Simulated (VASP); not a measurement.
Input:

```xyz
3
Lattice="1.7992 -3.1800 0.0000 1.7992 3.1800 0.0000 0.0000 0.0000 6.0942" Properties=species:S:1:pos:R:3 pbc="T T T"
Sn     0.0000     0.0000     0.0000
S      1.7992     1.0600     1.4322
S      1.7992    -1.0600     4.6620
```

These are r2SCAN meta-GGA, VASP's PBE PAW potentials (set 64) (plane waves; VASP 6.6.1) values and carry that method's errors. Settings: 480 eV cut-off, 6×6×4 Γ-centred mesh, Gaussian smearing of 0.050 eV, potentials Sn_d S.

Problem. The ions are relaxed. Predict the relaxed structure.

Solution. 
```xyz
3
Lattice="1.7992 -3.1800 0.0000 1.7992 3.1800 0.0000 0.0000 0.0000 6.0942" Properties=species:S:1:pos:R:3 pbc="T T T"
Sn     0.0000     0.0000     0.0000
S      1.7992     1.0613     1.4714
S      1.7992    -1.0613     4.6228
```
Space group C2/m (12), at a tolerance of 0.03 Å.

Problem. How much energy does the relaxation gain?

Solution. The energy (σ→0) changes by -6.5 meV/atom, in 3 ionic steps.

| step | E(σ→0) (eV) | max force (eV/Å) | pressure (GPa) | volume (Å³) |
|---|---|---|---|---|
| 1 | -42.1910 | 0.497 | 3.51 | 69.74 |
| 2 | -42.2075 | 0.194 | 2.30 | 69.74 |
| 3 | -42.2105 | 0.005 | 1.56 | 69.74 |

The compound is SnS2 in the 1T layered structure. This cell was strained or had an atom moved on purpose. Symmetry was kept, so distortions that lower it aren't found.
